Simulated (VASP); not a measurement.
A convergence study with VASP on BaTiO3 (space group P4mm): one setting is varied, all else stays as given below, so the limit is that of these other settings.

```
CELL_PARAMETERS angstrom
      3.97005     0.00000     0.00000
      0.00000     3.97005     0.00000
      0.00000     0.00000     4.01980
ATOMIC_POSITIONS crystal
  Ba 0.00000 0.00000 0.01244
  Ti 0.50000 0.50000 0.51300
  O  0.50000 0.50000 0.97700
  O  0.00000 0.50000 0.48700
  O  0.50000 0.00000 0.48700
```

These are PBE GGA, VASP's PBE PAW potentials (set 64) (plane waves; VASP) values and carry that method's errors. The tightest run used: 960 eV cut-off, 6×6×6 Γ-centred mesh, Fermi-Dirac smearing of 0.020 eV, potentials Ba_sv Ti_sv O.

Unless said otherwise, spin-orbit coupling is left out, though it shifts the bands of the heavy elements here. Gaps are read on the run's mesh, which can miss a band edge.

Task: The settings run are ENCUT = 140; ENCUT = 160; ENCUT = 180; ENCUT = 200; ENCUT = 220; ENCUT = 240; ENCUT = 280; ENCUT = 320; ENCUT = 360; ENCUT = 440; ENCUT = 480; ENCUT = 540; ENCUT = 600; ENCUT = 700; ENCUT = 800; ENCUT = 960. From which on does the energy per atom stay within 0.01 eV/atom of the tightest run?

Result: From ENCUT = 440 on: it is off by 0.0024 there and by no more than 0.01 in any finer run, while ENCUT = 360 is off by 0.0168.
| setting | E (eV/atom) | pressure (GPa) | largest force (eV/Å) | gap on the mesh (eV) | plane waves | difference judged (eV/atom) |
|---|---|---|---|---|---|---|
| ENCUT = 140 | -7.8095 | -356.62 | 1.722 | 1.409 | 251 | 0.1836 |
| ENCUT = 160 | -8.1146 | -263.06 | 3.402 | 1.955 | 304 | 0.1215 |
| ENCUT = 180 | -8.3729 | -196.32 | 2.903 | 1.603 | 360 | 0.3798 |
| ENCUT = 200 | -8.3016 | -146.94 | 1.867 | 1.792 | 432 | 0.3085 |
| ENCUT = 220 | -8.2563 | -109.41 | 0.930 | 1.937 | 480 | 0.2632 |
| ENCUT = 240 | -8.2513 | -81.16 | 0.386 | 1.945 | 552 | 0.2582 |
| ENCUT = 280 | -8.0721 | -41.85 | 0.379 | 1.841 | 691 | 0.0790 |
| ENCUT = 320 | -8.0460 | -17.71 | 0.354 | 1.843 | 840 | 0.0529 |
| ENCUT = 360 | -8.0099 | -4.19 | 0.364 | 1.829 | 1008 | 0.0168 |
| ENCUT = 440 | -7.9907 | 5.91 | 0.368 | 1.827 | 1357 | 0.0024 |
| ENCUT = 480 | -7.9891 | 7.22 | 0.369 | 1.825 | 1530 | 0.0040 |
| ENCUT = 540 | -7.9888 | 7.53 | 0.369 | 1.825 | 1820 | 0.0043 |
| ENCUT = 600 | -7.9901 | 7.36 | 0.368 | 1.826 | 2176 | 0.0030 |
| ENCUT = 700 | -7.9922 | 7.33 | 0.369 | 1.827 | 2690 | 0.0009 |
| ENCUT = 800 | -7.9930 | 7.53 | 0.369 | 1.827 | 3276 | 0.0001 |
| ENCUT = 960 | -7.9931 | 7.65 | 0.369 | 1.827 | 4312 | 0.0000 |

Left out are rungs that failed or repeat a setting and relaxations that didn't move; long series are thinned to 24 rows.

The structure is a typed BaTiO3 crystal (space group no. 99). The cell was not relaxed at this level, forces remain on its atoms.
